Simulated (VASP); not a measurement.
# LuAl2Ge2 (P1) in VASP: notebook

LuAl2Ge2 is run at these levels: PBE; tasks: single point.

Program: VASP 6.6.1. These are calculated values, not measurements. Logs are shortened: lines on timing, memory, paths and dates and some standing lists are left out, and cuts for length are marked.

### Step 1. The cell of the first run

The typed cell holds 5 atoms: a = 4.293 Å, b = 4.278 Å, c = 6.787 Å, α = 89.73°, β = 89.17°, γ = 119.68°.

### Step 2. Single point, PBE

INCAR

```
SYSTEM = LuAl2Ge2
PREC = Accurate
ENCUT = 520
EDIFF = 1E-6
ISMEAR = 0
SIGMA = 0.1
LREAL = .False.
LASPH = .True.
NELM = 120
ALGO = Normal
ISIF = 2
LWAVE = .False.
LCHARG = .True.
GGA = PE
LELF = .True.
LVHAR = .True.
NBANDS = 38
GGA_COMPAT = .False.
```

KPOINTS

```
regular mesh
0
Gamma
  4 4 3
  0 0 0
```

POSCAR

```
LuAl2Ge2
1.0
    4.2929940000      0.0163590000      0.0310280000
   -2.1323290000      3.7086370000      0.0101380000
    0.0493400000      0.0471030000      6.7869830000
Al Lu Ge
2 1 2
Direct
    0.3053303789      0.6610973979      0.6445413232
    0.6637558123      0.2697279436      0.3649573725
    0.0560950935      0.0730491954      0.0177141903
    0.3338623377      0.6337855808      0.2112963302
    0.6070912064      0.2409812518      0.7370572618
```

Potentials or basis: VASP PAW PBE potentials, release 64 (Al, Lu, Ge_d).

Command:

```
$ cat potpaw_PBE.64/Al/POTCAR potpaw_PBE.64/Lu/POTCAR potpaw_PBE.64/Ge_d/POTCAR > POTCAR
$ mpirun -np 1 vasp_std > vasp.out
```

OUTCAR:

```text
SYSTEM = LuAl2Ge2
   PREC = Accurate
   ENCUT = 520
   EDIFF = 1E-6
   ISMEAR = 0
   LREAL = .False.
   LASPH = .True.
   NELM = 120
   ISIF = 2
   GGA = PE

 ion  position               nearest neighbor table
   1  0.305  0.661  0.645-   5 2.25   5 2.69   5 2.76   2 2.94   4 2.95   2 3.10   3 3.33   2 3.36
                             3 3.54
   2  0.664  0.270  0.365-   5 2.53   4 2.60   4 2.69   4 2.78   1 2.94   1 3.10   3 3.23   3 3.33
                             1 3.36
   3  0.056  0.073  0.018-   4 2.48   5 2.81   4 2.99   4 2.99   5 3.05   2 3.23   1 3.33   2 3.33
                             1 3.54
   4  0.334  0.634  0.211-   3 2.48   2 2.60   2 2.69   2 2.78   1 2.95   3 2.99   3 2.99
   5  0.607  0.241  0.737-   1 2.25   2 2.53   1 2.69   1 2.76   3 2.81   3 3.05

  LATTYP: Found a triclinic cell.
 ALAT       =     4.3064791979
 B/A-ratio  =     0.9933769659
 C/A-ratio  =     1.5760730466
 COS(alpha) =     0.0047625629
 COS(beta)  =     0.0192086445
 COS(gamma) =     0.4998024073

  Lattice vectors:

 A1 = (   2.1606650000,   3.7249960000,   0.0411660000)
 A2 = (  -2.1323290000,   3.7086370000,   0.0101380000)
 A3 = (   0.0493400000,   0.0471030000,   6.7869830000)

Analysis of symmetry for initial positions (statically):
=====================================================================
 Subroutine PRICEL returns:
 Original cell was already a primitive cell.

 Routine SETGRP: Setting up the symmetry group for a
 triclinic supercell.

 Subroutine GETGRP returns: Found  1 space group operations
 (whereof  1 operations were pure point group operations)
 out of a pool of  2 trial point group operations.

The static configuration has the point symmetry C_1 .

Analysis of symmetry for dynamics (positions and initial velocities):
=====================================================================
 Subroutine PRICEL returns:
 Original cell was already a primitive cell.

 Routine SETGRP: Setting up the symmetry group for a
 triclinic supercell.

 Subroutine GETGRP returns: Found  1 space group operations
 (whereof  1 operations were pure point group operations)
 out of a pool of  2 trial point group operations.

The dynamic configuration has the point symmetry C_1 .

 Subroutine INISYM returns: Found  1 space group operations
 (whereof  1 operations are pure point group operations),
 and found     1 'primitive' translations

----------------------------------------------------------------------------------------

                                     Primitive cell

  volume of cell :     108.2825

  direct lattice vectors                    reciprocal lattice vectors
     4.292994000  0.016359000  0.031028000     0.232447271  0.133655732 -0.002617442
    -2.132329000  3.708637000  0.010138000    -0.001011860  0.269064144 -0.001860002
     0.049340000  0.047103000  6.786983000    -0.001061166 -0.001012945  0.147355617

  length of vectors
     4.293137295  4.277957239  6.787325789     0.268146302  0.269072475  0.147362920

  position of ions in fractional coordinates (direct lattice)
     0.305330379  0.661097398  0.644541323
     0.663755812  0.269727944  0.364957373
     0.056095093  0.073049195  0.017714190
     0.333862338  0.633785581  0.211296330
     0.607091206  0.240981252  0.737057262

  ion indices of the primitive-cell ions
   primitive index   ion index
                 1           1
                 2           2
                 3           3
                 4           4
                 5           5

----------------------------------------------------------------------------------------

 KPOINTS: regular mesh

Automatic generation of k-mesh.
 Grid dimensions read from file:
 generate k-points for:    4    4    3

 Generating k-lattice:

  Cartesian coordinates                     Fractional coordinates (reciprocal lattice)
     0.058111818  0.033413933 -0.000654360     0.250000000 -0.000000000 -0.000000000
    -0.000252965  0.067266036 -0.000465001    -0.000000000  0.250000000 -0.000000000
    -0.000353722 -0.000337648  0.049118539     0.000000000  0.000000000  0.333333333

  Length of vectors
     0.067036576  0.067268119  0.049120973

  Shift w.r.t. Gamma in fractional coordinates (k-lattice)
     0.000000000  0.000000000  0.000000000

 Subroutine IBZKPT returns following result:
 ===========================================

 Found     26 irreducible k-points:

 Following reciprocal coordinates:
            Coordinates               Weight
  0.000000  0.000000  0.000000      1.000000
  0.250000 -0.000000  0.000000      2.000000
  0.500000 -0.000000  0.000000      1.000000
 -0.000000  0.250000  0.000000      2.000000
  0.250000  0.250000  0.000000      2.000000
  0.500000  0.250000  0.000000      2.000000
[... 16 lines left out ...]
  0.000000 -0.250000  0.333333      2.000000
  0.250000 -0.250000  0.333333      2.000000
 [... further k-points ...]
   k-points           NKPTS =     26   k-points in BZ     NKDIM =     26   number of bands    NBANDS=     38
   number of dos      NEDOS =    301   number of ions     NIONS =      5
   total plane-waves  NPLWV =  51200
   dimension x,y,z NGX =    32 NGY =   32 NGZ =   50
   dimension x,y,z NGXF=    64 NGYF=   64 NGZF=  100
   ions per type =               2   1   2
   NGX,Y,Z   is equivalent  to a cutoff of  12.39, 12.44, 12.25 a.u.
   NGXF,Y,Z  is equivalent  to a cutoff of  24.78, 24.87, 24.49 a.u.
 SYSTEM =  LuAl2Ge2
   PREC   = accura    normal or accurate (medium, high low for compatibility)
   ISTART =      0    job   : 0-new  1-cont  2-samecut
   ICHARG =      2    charge: 1-file 2-atom 10-const
   ISPIN  =      1    spin polarized calculation?
   LNONCOLLINEAR =      F non collinear calculations
   LSORBIT =      F    spin-orbit coupling
   LASPH  =      T    aspherical Exc in radial PAW
   ENCUT  =  520.0 eV  38.22 Ry    6.18 a.u.   7.98  7.95 12.62*2*pi/ulx,y,z
   NELM   =    120;   NELMIN=  2; NELMDL= -5     # of ELM steps
   EDIFF  = 0.1E-05   stopping-criterion for ELM
   LREAL  =      F    real-space projection
   EDIFFG = 0.1E-04   stopping-criterion for IOM
   NSW    =      0    number of steps for IOM
   IBRION =     -1    ionic relax: 0-MD 1-quasi-New 2-CG
   NFREE  =      0    steps in history (QN), initial steepest desc. (CG)
   ISIF   =      2    stress and relaxation
   ISYM   =      2    0-nonsym 1-usesym 2-fastsym
   POTIM  = 0.5000    time-step for ionic-motion
   TEBEG  =    0.0;   TEEND  =   0.0 temperature during run
   PSTRESS=    0.0 pullay stress
   NELECT =      59.0000    total number of electrons
   NUPDOWN=      -1.0000    fix difference up-down
   EMIN   =  10.00;   EMAX   =-10.00  energy-range for DOS
   EFERMI =   0.00;   METHOD = LEGACY
   ISMEAR =     0;   SIGMA  =   0.10  broadening in eV -4-tet -1-fermi 0-gaus
   EFERMI_NEDOS =   21; number of points for ismear=-14 and -15
   IALGO  =     38    algorithm
   IMIX   =      4    mixing-type and parameters
     AMIX     =   0.40;   BMIX     =  1.00
     AMIX_MAG =   1.60;   BMIX_MAG =  1.00
  volume/ion in A,a.u.               =      21.66       146.15
  Fermi-wavevector in a.u.,A,eV,Ry     =   1.337127  2.526804 24.325978  1.787909
  Thomas-Fermi vector in A             =   2.465700
   LORBIT       =      0    0 simple, 1 ext, 2 COOP (PROOUT), +10 PAW based schemes
   GGA     = PE    functional components
   LHFCALC =     F    Hartree Fock is set to
   AEXX    =    0.0000 exact exchange contribution
   IVDW    =     0    specifies the selected vdW correction
   LEPSILON=     F    determine dielectric tensor
   LRPA    =     F    only Hartree local field effects (RPA)
 non-spin polarized calculation
 Gauss-broadening in eV      SIGMA  =   0.10
  energy-cutoff  :      520.00
  volume of cell :      108.28
 maximum number of plane-waves:      2936
   NGX = 15   NGY = 15   NGZ = 25

 number of electron      58.9999994 magnetization

 Free energy of the ion-electron system (eV)
  ---------------------------------------------------
  ext. energy  EPLUGINS =         0.00000000
  ---------------------------------------------------
  free energy    TOTEN  =       -21.52018941 eV

  energy without entropy =      -21.51369707  energy(sigma->0) =      -21.51694324

 E-fermi :   5.2722     XC(G=0): -10.1927

 val. band max:        5.2343524276   @ k =   0.0000  -0.2500   0.3333
 cond. band min:       5.2740313835   @ k =   0.2500  -0.2500   0.3333
 fundamental gap:      0.0396789560
 Fermi energy:         5.2721997271

 k-point     1 :       0.0000    0.0000    0.0000
  band No.  band energies     occupation
      1     -51.5311      2.00000
      2     -22.3239      2.00000
      3     -22.2150      2.00000
      4     -22.1929      2.00000
      5     -19.1683      2.00000
      6     -19.1644      2.00000
[... 30 lines left out ...]
     37       7.9748      0.00000
     38       8.4784      0.00000

 k-point     2 :       0.2500   -0.0000    0.0000
  band No.  band energies     occupation
      1     -51.5307      2.00000
      2     -22.3293      2.00000
      3     -22.2309      2.00000
      4     -22.1934      2.00000
      5     -19.1725      2.00000
      6     -19.1647      2.00000
[... 30 lines left out ...]
     37       9.3660      0.00000
     38       9.9716      0.00000

 k-point     3 :       0.5000   -0.0000    0.0000
  band No.  band energies     occupation
      1     -51.5304      2.00000
      2     -22.3359      2.00000
      3     -22.2461      2.00000
      4     -22.1930      2.00000
      5     -19.1757      2.00000
      6     -19.1659      2.00000
[... 30 lines left out ...]
     37       9.6877      0.00000
     38      10.5616      0.00000

 k-point     4 :      -0.0000    0.2500    0.0000
  band No.  band energies     occupation
      1     -51.5307      2.00000
      2     -22.3376      2.00000
      3     -22.2189      2.00000
      4     -22.1958      2.00000
      5     -19.1735      2.00000
      6     -19.1648      2.00000
[... 30 lines left out ...]
     37       9.5949      0.00000
     38       9.7833      0.00000
[... 703 lines left out ...]
      4     -22.1980      2.00000
      5     -19.1744      2.00000
      6     -19.1658      2.00000
[... 30 lines left out ...]
     37       8.9190      0.00000
     38      10.5358      0.00000

 k-point    23 :       0.0000   -0.2500    0.3333
  band No.  band energies     occupation
      1     -51.5307      2.00000
      2     -22.3376      2.00000
      3     -22.2189      2.00000
      4     -22.1958      2.00000
      5     -19.1735      2.00000
      6     -19.1648      2.00000
[... 30 lines left out ...]
     37       9.3983      0.00000
     38       9.7720      0.00000

 k-point    24 :       0.2500   -0.2500    0.3333
  band No.  band energies     occupation
      1     -51.5307      2.00000
      2     -22.3299      2.00000
      3     -22.2281      2.00000
      4     -22.1965      2.00000
      5     -19.1690      2.00000
      6     -19.1650      2.00000
[... 30 lines left out ...]
     37       9.5971      0.00000
     38       9.9057      0.00000

 [... further k-points ...]

------------------------ aborting loop because EDIFF is reached ----------------------------------------

  FORCE on cell =-STRESS in cart. coord.  units (eV):
  Direction    XX          YY          ZZ          XY          YZ          ZX
  --------------------------------------------------------------------------------------
  -------------------------------------------------------------------------------------
  Total       -2.2200846      7.8001335     -1.7803082      0.3594108      4.4943386     -0.8169347
  in kB      -32.8489662    115.4128652    -26.3419170      5.3179378     66.4994374    -12.0875847
  external PRESSURE =      18.7406607 kB  Pullay stress =       0.0000000 kB

 VOLUME and BASIS-vectors are now :
 -----------------------------------------------------------------------------
  energy-cutoff  :      520.00
  volume of cell :      108.28
      direct lattice vectors                 reciprocal lattice vectors
     4.292994000  0.016359000  0.031028000     0.232447271  0.133655732 -0.002617442
    -2.132329000  3.708637000  0.010138000    -0.001011860  0.269064144 -0.001860002
     0.049340000  0.047103000  6.786983000    -0.001061166 -0.001012945  0.147355617

 POSITION                                       TOTAL-FORCE (eV/Angst)
 -----------------------------------------------------------------------------------
     -0.06709      2.48713      4.39067         0.186261     -2.598418     -0.697899
      2.29236      1.02837      2.50029        -0.219055      0.362033     -0.506372
      0.08593      0.27267      0.12271        -0.397096     -2.570290     -1.475105
      0.09225      2.36590      1.45085         0.040832      1.876172      2.385688
      2.12875      0.93836      5.02367         0.389058      2.930504      0.293688
 -----------------------------------------------------------------------------------
    total drift:                                0.000576     -0.000590      0.000063

  FREE ENERGIE OF THE ION-ELECTRON SYSTEM (eV)
  ---------------------------------------------------
  free  energy   TOTEN  =       -21.5201894067 eV

  energy  without entropy=      -21.5136970737  energy(sigma->0) =      -21.51694324
```

Wall time 2 min (1 thread of Intel Xeon 8259CL, shared host); peak memory 0.29 GiB.

Results:

- Free energy: -21.5202 eV
- Pressure: 1.9 GPa
- Largest force: 3.035 eV/Å
- Band gap on the k mesh: zero (an odd number of electrons rules out a gap without spin polarisation)

Forces on the atoms (eV/Å):
```
Al   0.186 -2.598 -0.698
Al  -0.219  0.362 -0.506
Lu  -0.397 -2.570 -1.475
Ge   0.041  1.876  2.386
Ge   0.389  2.931  0.294
```

Stress tensor (GPa, compression positive):
```
-3.28  0.53 -1.21
 0.53 11.54  6.65
-1.21  6.65 -2.63
```

Caveat: the k points lie up to 0.42 Å⁻¹ apart, too coarse for converged energies and pressures of a metal; spin-orbit coupling is left out, which moves the levels of the heavy elements; forces of over 1 eV/Å act on the atoms, so gaps and moduli don't describe the material at rest.

### Step 3. Single point, PBE

This run uses another cell than the first one, of 25.57 Å³/atom.

INCAR

```
SYSTEM = LuAl2Ge2
PREC = Accurate ; ENCUT = 520
EDIFF = 1E-6 ; ISMEAR = 0
SIGMA = 0.1 ; LREAL = .False.
LASPH = .True. ; NELM = 120
ALGO = Normal ; ISIF = 2
LWAVE = .False. ; LCHARG = .False.
GGA = PE ; NBANDS = 38
GGA_COMPAT = .False.
```

KPOINTS

```
Automatic mesh
0
Gamma
  4 4 3
  0 0 0
```

POSCAR

```
LuAl2Ge2
1.0
    4.5372900000      0.0172900000      0.0327940000
   -2.2536710000      3.9196790000      0.0107150000
    0.0521480000      0.0497830000      7.1732010000
Al Lu Ge
2 1 2
Direct
    0.2533926968      0.5542335502      0.6235508565
    0.6605581814      0.2716634080      0.3464354033
    0.0487736188      0.0638758165      0.0143825732
    0.3448017625      0.6524970786      0.2282763392
    0.6298604371      0.2808030804      0.7444062354
```

Potentials or basis: VASP PAW PBE potentials, release 64 (Al, Lu, Ge_d).

Command:

```
$ cat potpaw_PBE.64/Al/POTCAR potpaw_PBE.64/Lu/POTCAR potpaw_PBE.64/Ge_d/POTCAR > POTCAR
$ mpirun -np 1 vasp_std > vasp.out
```

Run time: 3.1 min. Hardware: 1 thread of Intel Xeon 8259CL, shared host; peak memory 0.34 GiB.

Results (log left out):

| Quantity | Value |
| --- | --- |
| Free energy | -21.5218 eV |
| Pressure | -7.9 GPa |
| Largest force | 0.916 eV/Å |
| Band gap on the k mesh | zero (an odd number of electrons rules out a gap without spin polarisation) |

Forces in eV/Å, atoms in the order of the input:
```
Al   0.250  0.659 -0.032
Al  -0.085  0.351  0.205
Lu  -0.064 -0.748 -0.526
Ge  -0.110  0.008  0.842
Ge   0.009 -0.271 -0.489
```

Stress tensor (GPa, compression positive):
```
 -7.43   0.44  -0.27
  0.44  -5.42   1.17
 -0.27   1.17 -10.99
```

Levels at points of the mesh, in eV from the Fermi level:
```csv
k point,band 27,band 28,band 29,band 30,band 31,band 32,band 33,band 34
"(0.00, 0.00, 0.00)",-1.04,-0.52,0.01,0.12,0.37,0.84,0.96,1.65
"(0.50, 0.00, 0.00)",-2.56,-2.33,-1.31,-0.68,1.40,1.49,2.29,2.60
"(0.00, 0.50, 0.00)",-2.51,-2.34,-1.77,-1.00,1.38,1.79,2.60,2.72
"(0.50, 0.50, 0.00)",-2.56,-2.42,-1.49,-0.78,1.29,1.66,2.11,2.55
```

Caveat: the k points lie up to 0.40 Å⁻¹ apart, too coarse for converged energies and pressures of a metal; spin-orbit coupling is left out, which moves the levels of the heavy elements.

### Step 4. Single point, PBE

This run uses another cell than the first one, of 25.94 Å³/atom.

INCAR

```
SYSTEM = LuAl2Ge2
PREC = Accurate
ENCUT = 520
EDIFF = 1E-6
ISMEAR = 0
SIGMA = 0.1
LREAL = .FALSE.
LASPH = .TRUE.
NELM = 120
ALGO = Normal
ISIF = 2
LWAVE = .FALSE.
LCHARG = .FALSE.
GGA = PE
NBANDS = 38
GGA_COMPAT = .FALSE.
```

KPOINTS

```
regular mesh
0
G
  4 4 3
  0 0 0
```

POSCAR

```
LuAl2Ge2
1.0
    4.5592660000      0.0173730000      0.0329530000
   -2.2645870000      3.9386640000      0.0107670000
    0.0524010000      0.0500250000      7.2079440000
Al Lu Ge
2 1 2
Direct
    0.2763296096      0.6033648594      0.6339005521
    0.6619226169      0.2701892072      0.3547009434
    0.0523844469      0.0681936476      0.0163130477
    0.3403972350      0.6438714223      0.2197918472
    0.6185282179      0.2618255336      0.7409596362
```

Command:

```
$ cat potpaw_PBE.64/Al/POTCAR potpaw_PBE.64/Lu/POTCAR potpaw_PBE.64/Ge_d/POTCAR > POTCAR
$ mpirun -np 1 vasp_std > vasp.out
```

It took 2.7 min on 1 thread of Intel Xeon 8259CL, shared host; peak memory 0.34 GiB.

The run converged. Its results:

```yaml
Free_energy: -21.4471 eV
Pressure: -8.2 GPa
Largest_force: 1.209 eV/Å
Band_gap_on_the_k_mesh: zero (an odd number of electrons rules out a gap without spin polarisation)
```

Forces on the atoms (eV/Å):
```
Al   0.199  0.118 -0.043
Al  -0.113  0.192  0.006
Lu  -0.091 -0.873 -0.540
Ge  -0.084  0.447  1.120
Ge   0.088  0.116 -0.543
```

Stress tensor (GPa, compression positive):
```
 -8.46   0.21  -0.26
  0.21  -5.26   1.81
 -0.26   1.81 -10.82
```

Levels at points of the mesh, in eV from the Fermi level:
| k point | band 26 | band 27 | band 28 | band 29 | band 30 | band 31 | band 32 | band 33 |
| --- | --- | --- | --- | --- | --- | --- | --- | --- |
| (0.00, 0.00, 0.00) | -1.61 | -1.18 | -0.59 | -0.35 | -0.02 | 0.21 | 0.92 | 1.18 |
| (0.50, 0.00, 0.00) | -3.08 | -2.49 | -2.32 | -1.46 | -0.72 | 1.30 | 1.44 | 2.22 |
| (0.00, 0.50, 0.00) | -3.12 | -2.61 | -2.21 | -1.68 | -0.85 | 1.36 | 1.89 | 2.52 |
| (0.50, 0.50, 0.00) | -3.05 | -2.56 | -2.38 | -1.62 | -0.86 | 1.12 | 1.69 | 2.04 |

Caveat: the k points lie up to 0.40 Å⁻¹ apart, too coarse for converged energies and pressures of a metal; spin-orbit coupling is left out, which moves the levels of the heavy elements; forces of over 1 eV/Å act on the atoms, so gaps and moduli don't describe the material at rest.

### Step 5. The runs side by side

| cell | gap on the mesh (eV) | pressure (GPa) | largest force (eV/Å) |
| --- | --- | --- | --- |
| a = 4.293, b = 4.278, c = 6.787 Å, angles 89.7, 89.2, 119.7°, 5 atoms, atomic positions A | none | 1.9 | 3.04 |
| a = 4.537, b = 4.521, c = 7.174 Å, angles 89.7, 89.2, 119.7°, 5 atoms, atomic positions B | none | -7.9 | 0.92 |
| a = 4.559, b = 4.543, c = 7.208 Å, angles 89.7, 89.2, 119.7°, 5 atoms, atomic positions C | none | -8.2 | 1.21 |

Alike in all rows: task single point; level PBE; potentials or basis VASP PAW PBE potentials, release 64 (Al, Lu, Ge_d); no spin polarisation; k mesh 4 × 4 × 3; cutoff (eV) 520; smearing gaussian 0.1 eV.

Caveats: all runs use coarse meshes; spin-orbit coupling is left out, which moves the levels of the heavy elements; forces of over 1 eV/Å act on the atoms, so gaps and moduli don't describe the material at rest (at least some runs).

Absolute energies hang on the potentials; compare differences alone.

The gap in the log of VASP goes by the Fermi energy; the results here count the filled bands.